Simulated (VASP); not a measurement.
# From one sheet to two: 1T-PtSe2 monolayer, part 2 of 8

What are the lattice, gap and band positions of 1T-PtSe2 monolayer, and what does a second sheet change?

VASP 6.6.1, plane waves and PAW; the level of theory is named at each step.

So far. Step 2 (Relaxing the monolayer): The run ended after 5 ionic steps, 0.011 eV below its first step, once forces and stress met EDIFFG = -0.015. Step 3 (A second relaxation): The start already met the threshold, so nothing moved.

**4. Potential and states of the slab**

Level of this step: PBE with D3(BJ); plane waves and PAW (Pt, Se) (VASP).

A static run writes the electrostatic potential without exchange and correlation (LVHAR), which is flat in the vacuum and gives the level to count from. The dipole correction cancels the field that unlike faces would set up across the vacuum.

Contents of INCAR:

```
SYSTEM = PtSe2
PREC = Normal
ENCUT = 350
EDIFF = 1E-06
NELM = 120
ISMEAR = 0
SIGMA = 0.03
LREAL = .FALSE.
ALGO = Fast
GGA = PE
IVDW = 12
NBANDS = 17
LASPH = .TRUE.
LORBIT = 11
LWAVE = .FALSE.
LCHARG = .TRUE.
IDIPOL = 3
LDIPOL = .TRUE.
DIPOL = 0.5 0.5 0.5
LVHAR = .TRUE.
LVACPOTAV = .TRUE.
NEDOS = 1500
LELF = .TRUE.
```

Contents of POSCAR:

```
PtSe2
1.0
    3.7028369179      0.0000000000      0.0000000000
   -1.8514184590      3.2067508370      0.0000000000
    0.0000000000      0.0000000000     22.0000000000
Pt Se
1 2
Direct
    0.0000000000      0.0000000000      0.5000000000
    0.3333333333      0.6666666667      0.4396979050
    0.6666666667      0.3333333333      0.5603020950
```

Contents of KPOINTS:

```
Automatic mesh
0
Gamma
9 9 1
0 0 0
```

Contents of KPOINTS_OPT:

```
Line mode
14
Line-mode
Reciprocal
  0.00000000   0.00000000   0.00000000 GAMMA
  0.50000000   0.00000000   0.00000000 M

  0.50000000   0.00000000   0.00000000 M
  0.33333333   0.33333333   0.00000000 K

  0.33333333   0.33333333   0.00000000 K
  0.00000000   0.00000000   0.00000000 GAMMA
```

The projector-augmented-wave data sets are Pt and Se (PBE family, release 64).

Launch:

```console
$ mpirun -np 4 vasp_std
```

What it wrote:

```text
[banner, memory and clock lines left out]
running    4 mpi-ranks, on    1 nodes
 distrk:  each k-point on    4 cores,    1 groups
 distr:  one band on    1 cores,    4 groups

 POSCAR found type information on POSCAR PtSe
 POSCAR found :  2 types and       3 ions
 LDA part: xc-table for (Slater+PW92), standard interpolation
|                                                                             |
|           W    W    AA    RRRRR   N    N  II  N    N   GGGG   !!!           |
|           W    W   A  A   R    R  NN   N  II  NN   N  G    G  !!!           |
|           W    W  A    A  R    R  N N  N  II  N N  N  G       !!!           |
|           W WW W  AAAAAA  RRRRR   N  N N  II  N  N N  G  GGG   !            |
|           WW  WW  A    A  R   R   N   NN  II  N   NN  G    G                |
|           W    W  A    A  R    R  N    N  II  N    N   GGGG   !!!           |
|                                                                             |
|     The number of bands has been changed from the values supplied in        |
|     The orbitals not found in the WAVECAR file will be initialized with     |
|     random numbers, which is usually adequate. For correlated               |
|     calculations, however, you should redo the groundstate calculation.     |
|     I found NBANDS = 17. Now, NBANDS = 20.                                  |
|                                                                             |

 POSCAR, INCAR and KPOINTS ok, starting setup
 FFT: planning ... GRIDC
 FFT: planning ... GRID_SOFT
 FFT: planning ... GRID
 WAVECAR not read
 entering main loop
       N       E                     dE             d eps       ncg     rms          rms(c)
DAV:   1     0.138600537012E+03    0.13860E+03   -0.59999E+03   480   0.589E+02
DAV:   2    -0.150113260697E+01   -0.14010E+03   -0.13198E+03   664   0.140E+02
DAV:   3    -0.149061078340E+02   -0.13405E+02   -0.13292E+02   576   0.514E+01
DAV:   4    -0.151308084628E+02   -0.22470E+00   -0.22448E+00   596   0.766E+00
DAV:   5    -0.151345641686E+02   -0.37557E-02   -0.37555E-02   612   0.963E-01    0.124E+01
RMM:   6    -0.144904543991E+02    0.64411E+00   -0.38391E+00   540   0.955E+00    0.674E+00
RMM:   7    -0.143265914943E+02    0.16386E+00   -0.59134E-01   481   0.407E+00    0.319E+00
RMM:   8    -0.142849173817E+02    0.41674E-01   -0.64785E-02   573   0.156E+00    0.431E-01
RMM:   9    -0.142842984500E+02    0.61893E-03   -0.17439E-02   617   0.698E-01    0.181E-01
RMM:  10    -0.142843816946E+02   -0.83245E-04   -0.15639E-03   640   0.218E-01    0.155E-01
RMM:  11    -0.142846629735E+02   -0.28128E-03   -0.65161E-04   608   0.124E-01    0.174E-01
RMM:  12    -0.142843976112E+02    0.26536E-03   -0.85192E-04   617   0.155E-01    0.118E-01
RMM:  13    -0.142843988334E+02   -0.12222E-05   -0.46716E-05   625   0.371E-02    0.779E-02
RMM:  14    -0.142844128155E+02   -0.13982E-04   -0.15797E-05   619   0.202E-02    0.197E-02
RMM:  15    -0.142844835262E+02   -0.70711E-04   -0.55301E-05   636   0.334E-02    0.105E-01
RMM:  16    -0.142844903155E+02   -0.67893E-05   -0.69503E-06   595   0.130E-02    0.773E-02
RMM:  17    -0.142845113195E+02   -0.21004E-04   -0.10658E-05   636   0.131E-02    0.142E-02
RMM:  18    -0.142845293320E+02   -0.18013E-04   -0.36627E-06   568   0.748E-03    0.226E-03
RMM:  19    -0.142845409966E+02   -0.11665E-04   -0.49712E-07   508   0.291E-03    0.344E-03
RMM:  20    -0.142845482981E+02   -0.73014E-05   -0.33808E-07   481   0.195E-03    0.395E-04
RMM:  21    -0.142845517741E+02   -0.34760E-05   -0.93290E-08   389   0.117E-03    0.173E-03
RMM:  22    -0.142845525133E+02   -0.73921E-06   -0.30272E-08   364   0.103E-03
|                                                                             |
|           W    W    AA    RRRRR   N    N  II  N    N   GGGG   !!!           |
|           W    W   A  A   R    R  NN   N  II  NN   N  G    G  !!!           |
|           W    W  A    A  R    R  N N  N  II  N N  N  G       !!!           |
|           W WW W  AAAAAA  RRRRR   N  N N  II  N  N N  G  GGG   !            |
|           WW  WW  A    A  R   R   N   NN  II  N   NN  G    G                |
|           W    W  A    A  R    R  N    N  II  N    N   GGGG   !!!           |
|                                                                             |
|     Did not find any points to average over, which means that no vacuum     |
|     field-free region was found. Please increase the size of  your cell     |
|     in the dimension of the dipole correction to obtain accurate            |
|     workfunction values.                                                    |
|                                                                             |

   1 F= -.15182755E+02 E0= -.15182755E+02  d E =-.289208E-11
 Start KPOINTS_OPT (optional k-point list driver)
k-point batch [1-12\42]
       N       E                     dE             ncg
DAV:   1    -0.284188159567E+03   -0.27003E+04      488
DAV:   2    -0.187175298900E+04   -0.15876E+04      660
DAV:   3    -0.202784312519E+04   -0.15609E+03      612
DAV:   4    -0.203032372984E+04   -0.24806E+01      560
DAV:   5    -0.203037381809E+04   -0.50088E-01      632
DAV:   6    -0.203037527424E+04   -0.14562E-02      664
DAV:   7    -0.203037529782E+04   -0.23579E-04      656
DAV:   8    -0.203037529833E+04   -0.51261E-06      496
[...]
k-point batch [37-42\42]
       N       E                     dE             ncg
DAV:   1     0.256169904474E+04   -0.55219E+03      240
DAV:   2     0.177155849761E+04   -0.79014E+03      336
DAV:   3     0.168864524434E+04   -0.82913E+02      280
DAV:   4     0.168707309566E+04   -0.15721E+01      276
DAV:   5     0.168703905783E+04   -0.34038E-01      320
DAV:   6     0.168703831470E+04   -0.74313E-03      332
DAV:   7     0.168703830389E+04   -0.10807E-04      316
DAV:   8     0.168703830330E+04   -0.59119E-06      228
```

Wall time 38 s (4 MPI ranks of AMD EPYC 7R43, shared host); peak memory 0.49 GiB.

From OUTCAR (step 4):

```text
The static configuration has the point symmetry D_3d.

 Found     12 irreducible k-points:

   k-points           NKPTS =     12   k-points in BZ     NKDIM =     12   number of bands    NBANDS=     20

   NELECT =      22.0000    total number of electrons

 E-fermi :  -2.9284

 k-point     1 :       0.0000    0.0000    0.0000
  band No.  band energies     occupation
    ...
      7      -5.9512      2.00000
      8      -4.3802      2.00000
      9      -3.7515      2.00000
     10      -3.0607      2.00000
     11      -3.0607      2.00000
     12      -0.1028      0.00000
     13      -0.1028      0.00000
     14       1.4414      0.00000
     15       2.1497      0.00000
     16       2.5313      0.00000
    ...

 k-point     2 :       0.1111   -0.0000    0.0000
  band No.  band energies     occupation
    ...
      7      -6.0413      2.00000
      8      -4.7685      2.00000
      9      -3.5321      2.00000
     10      -3.1660      2.00000
     11      -3.0646      2.00000
     12      -0.8919      0.00000
     13      -0.2883      0.00000
     14       1.8651      0.00000
     15       2.3555      0.00000
     16       2.8587      0.00000
    ...

 Edisp (eV)   -0.89820

  Total      -0.00754    -0.00754    -0.08291     0.00000     0.00000     0.00000
  in kB      -0.04623    -0.04623    -0.50851     0.00000     0.00000     0.00000
  external pressure =       -0.20 kB  Pullay stress =        0.00 kB

 POSITION                                       TOTAL-FORCE (eV/Angst)
 -----------------------------------------------------------------------------------
      0.00000      0.00000     11.00000         0.000000      0.000000      0.000000
     -0.00000      2.13783      9.67335        -0.000000     -0.000000     -0.002462
      1.85142      1.06892     12.32665         0.000000      0.000000      0.002462
 -----------------------------------------------------------------------------------
    total drift:                                0.000000      0.000000     -0.000000

  FREE ENERGIE OF THE ION-ELECTRON SYSTEM (eV)
  ---------------------------------------------------
  free  energy   TOTEN  =       -15.1827546521 eV

  energy  without entropy=      -15.1827546521  energy(sigma->0) =      -15.18275465

 vacuum level on the upper side and lower side of the slab         2.584         2.584

[... 9 parts as in an earlier step ...]

[... 5 further parts left out ...]
```

This step gave:

- Fermi energy: -2.928 eV
- least gap on mesh and path: 1.340 eV
- least direct gap on mesh and path: 1.574 eV
- vacuum levels: 2.584, 2.584 eV
- ionisation potentials of the upper and lower face: 5.640, 5.640 eV
- electron affinities of the upper and lower face: 4.301, 4.301 eV

Electronic bands along the path, in eV, zero at the valence-band top; v1 is the highest filled band, c1 the lowest empty one:

```csv
point,v4,v3,v2,v1,c1,c2,c3,c4
Γ,-1.32,-0.69,0.00,0.00,2.95,2.95,4.50,5.21
0.46 of the way,-2.23,-0.50,-0.28,-0.27,1.34,2.54,5.62,5.81
M,-2.32,-1.97,-1.80,-1.49,2.40,2.69,4.65,6.14
0.46 of the way,-2.36,-2.34,-1.28,-1.03,1.96,2.25,5.34,7.13
K,-2.55,-2.33,-0.99,-0.99,1.76,1.76,6.02,8.09
0.46 of the way,-2.28,-1.10,-0.86,-0.13,1.63,1.93,6.21,6.32
Γ,-1.32,-0.69,0.00,0.00,2.95,2.95,4.50,5.21
```

Of the projections kept (Pt, Se), the largest for each band there; the rest of the weight can lie on other orbitals:

```csv
point,v4,v3,v2,v1,c1,c2,c3,c4
Γ,Pt 0.79,Se 0.98,Se 0.90,Se 0.90,Se 0.61,Se 0.61,Se 0.58,Se 0.66
M,Pt 1.00,Pt 0.90,Se 0.80,Se 0.88,Pt 0.51,Se 0.59,Pt 0.61,Se 0.63
K,Pt 0.98,Se 0.77,Pt 0.71,Pt 0.71,Se 0.51,Se 0.51,Pt 0.55,Se 0.58
Γ,Pt 0.79,Se 0.98,Se 0.90,Se 0.90,Se 0.61,Se 0.61,Se 0.58,Se 0.66
```

Zero at the Fermi level. Table of planar average of the electrostatic potential by height:

```csv
height (Å),planar average of the electrostatic potential (eV)
0.0,5.51
0.5,5.51
1.0,5.51
1.5,5.51
2.0,5.51
2.5,5.51
3.0,5.51
3.5,5.51
4.0,5.51
4.5,5.51
5.0,5.51
5.5,5.51
6.0,5.51
6.5,5.51
7.0,5.49
7.5,5.43
8.0,5.18
8.5,4.10
9.0,-0.867
9.5,-6.79
10.0,-8.01
10.5,-8.81
11.0,-11.2
11.5,-8.81
12.0,-8.01
12.5,-6.79
13.0,-0.867
13.5,4.10
14.0,5.18
14.5,5.43
15.0,5.49
15.5,5.51
16.0,5.51
16.5,5.51
17.0,5.51
17.5,5.51
18.0,5.51
18.5,5.51
19.0,5.51
19.5,5.51
20.0,5.51
20.5,5.51
21.0,5.51
21.5,5.51
```

Density of states in the PAW spheres, an atom over height of the layer and energy from the Fermi level.

Ten even steps from '_' (0.00 states/eV) to '@' (3.91 states/eV), each cell a mean:
```
______
______
::::::
..::..
__..__
..--..
__..__
..@@..
__::__
__--__
__==__
..++..
__::__
..==..
..##..
__--__
__..__
______
______
______
______
______
```
Columns: height of the layer (Å) from 9.7 to 12.3; rows upwards: energy from the Fermi level (eV) from -7.9 to 0.5.

ELF in the ca plane at fractional y = 0.000, with atoms of Pt within 0.2 Å of it. It is the smooth field of the valence electrons, not physical close to the nuclei.

Ten even steps from '0' (0.00) to '9' (0.73), each cell a mean:
```
00000000000000000001353001442100000000000000
00000000000000000012344223443210000000100000
00000000001000001345654444566532100000000000
00000000001000024688875334788875210000000000
00000000000000135899985224799997410000000000
00000000000000125799985324789986310000000000
00000000000000012467765434677653100004000000
00000000000000000123444434444321000000000000
00000000001000000001343102442100000000000000
00000000000000000001352011542000000000000000
```
Columns run along c (16.0 Å, from fractional 0.11 to 0.83 of the cell), rows up along a (3.7 Å). Atoms in or near the plane, at fractional coordinates: Pt at (0.50, 0.00).

Valence density in the ca plane at fractional y = 0.000, with atoms of Pt within 0.2 Å of it. It is the smooth field of the valence electrons, not physical close to the nuclei.

Values in e/Å³, 6 rows by 16 columns, each cell a mean:
```
0.0 0.0 0.0 0.0 0.0 0.0 0.0 0.2 1.9 1.5 0.1 0.0 0.0 0.0 0.0 0.0
0.0 0.0 0.0 0.0 0.0 0.0 0.1 0.2 0.6 0.5 0.2 0.0 0.0 0.0 0.0 0.0
0.0 0.0 0.0 0.0 0.0 0.0 0.1 0.3 0.2 0.3 0.3 0.1 0.0 0.0 0.0 0.0
0.0 0.0 0.0 0.0 0.0 0.0 0.1 0.3 0.3 0.3 0.3 0.1 0.0 0.0 0.0 0.0
0.0 0.0 0.0 0.0 0.0 0.0 0.0 0.2 0.9 0.7 0.2 0.0 0.0 0.0 0.0 0.0
0.0 0.0 0.0 0.0 0.0 0.0 0.0 0.3 2.3 1.8 0.1 0.0 0.0 0.0 0.0 0.0
```
Columns run along c (16.0 Å, from fractional 0.11 to 0.83 of the cell), rows up along a (3.7 Å). Atoms in or near the plane, at fractional coordinates: Pt at (0.50, 0.00).

The map of layer states is cut here 0.5 eV above the Fermi level, so it leaves out the states above that.

The vacuum level lies 5.64 eV above the highest filled level at the upper face; both faces agree, as the slab has next to no dipole.

The program found no field-free point at its default tolerance, but its printed level agrees with the flat part of the planar average.

**5. The slab in a field, field -0.1**

A field across the slab, with the atoms held, gives the electronic response: the dipole changes linearly with the field, and the energy has a linear term from the slab's own dipole and a quadratic one from its polarisability.

INCAR: that of step 4 with these lines changed.

```diff
@@ -15,3 +15,4 @@
 LWAVE = .FALSE.
-LCHARG = .TRUE.
+LCHARG = .FALSE.
+KPAR = 4
 IDIPOL = 3
@@ -19,5 +20,2 @@
 DIPOL = 0.5 0.5 0.5
-LVHAR = .TRUE.
-LVACPOTAV = .TRUE.
-NEDOS = 1500
-LELF = .TRUE.
+EFIELD = -0.1
```

POSCAR is that of step 4.

KPOINTS is that of step 4.

Launch:

```console
$ mpirun -np 4 vasp_std
```

What it wrote:

```text
[... set-up lines as in an earlier step ...]
 entering main loop
       N       E                     dE             d eps       ncg     rms          rms(c)
DAV:   1     0.146307276084E+03    0.14631E+03   -0.60853E+03   408   0.693E+02
DAV:   2    -0.331603416795E+00   -0.14664E+03   -0.13965E+03   609   0.155E+02
DAV:   3    -0.149122334117E+02   -0.14581E+02   -0.14493E+02   515   0.602E+01
DAV:   4    -0.151437593341E+02   -0.23153E+00   -0.23110E+00   533   0.875E+00
DAV:   5    -0.151477671836E+02   -0.40078E-02   -0.40062E-02   566   0.108E+00    0.124E+01
RMM:   6    -0.144841497768E+02    0.66362E+00   -0.42456E+00   461   0.116E+01    0.672E+00
RMM:   7    -0.143255707273E+02    0.15858E+00   -0.62135E-01   418   0.493E+00    0.316E+00
RMM:   8    -0.142876341516E+02    0.37937E-01   -0.66215E-02   494   0.177E+00    0.480E-01
RMM:   9    -0.142860196812E+02    0.16145E-02   -0.17918E-02   503   0.787E-01    0.184E-01
RMM:  10    -0.142859182157E+02    0.10147E-03   -0.25070E-03   532   0.281E-01    0.130E-01
RMM:  11    -0.142860182230E+02   -0.10001E-03   -0.74870E-04   496   0.176E-01    0.562E-02
RMM:  12    -0.142859961552E+02    0.22068E-04   -0.27638E-04   515   0.982E-02    0.128E-02
RMM:  13    -0.142860375137E+02   -0.41358E-04   -0.93123E-05   521   0.483E-02    0.135E-02
RMM:  14    -0.142860506712E+02   -0.13158E-04   -0.20886E-05   534   0.227E-02    0.461E-03
RMM:  15    -0.142861104857E+02   -0.59815E-04   -0.85236E-06   483   0.142E-02    0.207E-03
RMM:  16    -0.142861307893E+02   -0.20304E-04   -0.41590E-06   405   0.777E-03    0.177E-03
RMM:  17    -0.142861604927E+02   -0.29703E-04   -0.29218E-06   408   0.600E-03    0.828E-04
RMM:  18    -0.142861655417E+02   -0.50490E-05   -0.35925E-07   334   0.275E-03    0.515E-04
RMM:  19    -0.142861723894E+02   -0.68477E-05   -0.24450E-07   313   0.205E-03    0.323E-04
RMM:  20    -0.142861733773E+02   -0.98786E-06   -0.88203E-08   230   0.138E-03
   1 F= -.15184376E+02 E0= -.15184376E+02  d E =-.632537E-22
```

Elapsed: 17 s, on 4 MPI ranks; peak memory 0.66 GiB.

From OUTCAR (step 5):

```text
   NELECT =      22.0000    total number of electrons

 dipolmoment           0.000000      0.000000     -0.032345 electrons x Angstroem

 E-fermi :  -2.8629

 k-point     1 :       0.0000    0.0000    0.0000
  band No.  band energies     occupation
    ...
      7      -5.9519      2.00000
      8      -4.3810      2.00000
      9      -3.7521      2.00000
     10      -3.0613      2.00000
     11      -3.0613      2.00000
     12      -0.1034      0.00000
     13      -0.1034      0.00000
     14       1.4052      0.00000
     15       2.0954      0.00000
     16       2.4283      0.00000
    ...

 Edisp (eV)   -0.89820

  Total      -0.00648    -0.00648    -0.08489     0.00000     0.00000     0.00000
  in kB      -0.03975    -0.03975    -0.52065     0.00000     0.00000     0.00000
  external pressure =       -0.20 kB  Pullay stress =        0.00 kB

 POSITION                                       TOTAL-FORCE (eV/Angst)
 -----------------------------------------------------------------------------------
      0.00000      0.00000     11.00000         0.000000      0.000000     -0.000373
     -0.00000      2.13783      9.67335        -0.000000     -0.000000     -0.002458
      1.85142      1.06892     12.32665         0.000000      0.000000      0.002832
 -----------------------------------------------------------------------------------
    total drift:                               -0.000000     -0.000000     -0.000154

  FREE ENERGIE OF THE ION-ELECTRON SYSTEM (eV)
  ---------------------------------------------------
  free  energy   TOTEN  =       -15.1843755161 eV

  energy  without entropy=      -15.1843755161  energy(sigma->0) =      -15.18437552

 vacuum level on the upper side and lower side of the slab         3.265         1.675

[... 8 parts as in an earlier step ...]

[... 9 further parts left out ...]
```

This step gave:

- electronic cycles: 20
- Fermi energy: -2.863 eV
- dipole moment: 0, 0, -0.03234 e·Å

VASP counts the dipole in electrons times Å, so a positive number points the physical dipole along −c. A positive EFIELD is likewise a physical field along −c.

Energy at zero smearing: -15.18438 eV.

**6. The slab in a field, field 0.1**

INCAR: that of step 5 with these lines changed.

```diff
@@ -20,2 +20,2 @@
 DIPOL = 0.5 0.5 0.5
-EFIELD = -0.1
+EFIELD = 0.1
```

POSCAR is that of step 5.

KPOINTS is that of step 5.

Launch:

```console
$ mpirun -np 4 vasp_std
```

What it wrote:

```text
[... set-up lines as in an earlier step ...]
 entering main loop
       N       E                     dE             d eps       ncg     rms          rms(c)
DAV:   1     0.146323591905E+03    0.14632E+03   -0.60868E+03   408   0.693E+02
DAV:   2    -0.122963533679E+01   -0.14755E+03   -0.14112E+03   631   0.155E+02
DAV:   3    -0.149282926234E+02   -0.13699E+02   -0.13625E+02   491   0.593E+01
DAV:   4    -0.151441899643E+02   -0.21590E+00   -0.21554E+00   558   0.851E+00
[...]
RMM:  18    -0.142861657931E+02   -0.58940E-05   -0.39645E-07   330   0.281E-03    0.519E-04
RMM:  19    -0.142861724353E+02   -0.66422E-05   -0.23947E-07   318   0.203E-03    0.313E-04
RMM:  20    -0.142861734024E+02   -0.96717E-06   -0.83937E-08   230   0.137E-03
   1 F= -.15184376E+02 E0= -.15184376E+02  d E =-.717852E-22
```

It took 19 s on 4 MPI ranks; peak memory 0.69 GiB; 72 s of CPU time.

Parts of OUTCAR (step 6):

```text
 Edisp (eV)   -0.89820

  Total      -0.00646    -0.00646    -0.08491     0.00000     0.00000     0.00000
  in kB      -0.03962    -0.03962    -0.52079     0.00000     0.00000     0.00000
  external pressure =       -0.20 kB  Pullay stress =        0.00 kB

 POSITION                                       TOTAL-FORCE (eV/Angst)
 -----------------------------------------------------------------------------------
      0.00000      0.00000     11.00000        -0.000000      0.000000      0.000370
     -0.00000      2.13783      9.67335         0.000000     -0.000000     -0.002829
      1.85142      1.06892     12.32665        -0.000000     -0.000000      0.002459
 -----------------------------------------------------------------------------------
    total drift:                                0.000000      0.000000      0.000140

  FREE ENERGIE OF THE ION-ELECTRON SYSTEM (eV)
  ---------------------------------------------------
  free  energy   TOTEN  =       -15.1843755413 eV

  energy  without entropy=      -15.1843755413  energy(sigma->0) =      -15.18437554

[... 2 parts as in an earlier step ...]

[... 1 further part left out ...]
[key lines of the parts left out:]
E-fermi :  -2.8632
```

Numbers from this step:

```
dipole moment : 0, 0, 0.03235 e·Å
```

Energy at zero smearing: -15.18438 eV.

(Part 2 of 8 ends here.)

[Lines on the potential files, build, host, timing and source positions are cut from VASP's logs without a mark.]

[Logs are printed without paths, hosts, clocks, repeated set-up lines and the standing remarks that a program may print on its own settings, such as how far it seeks lower states.]

[Hosts, paths, dates, database ids (printed as entryN), source tags and the programs' standing remarks are cut or masked in the printed files.]

[Runs that stopped without an error message from VASP are left out.]

[In band tables of VASP the shares of atoms and orbitals are scaled to a sum of 1 inside the atoms' spheres.]
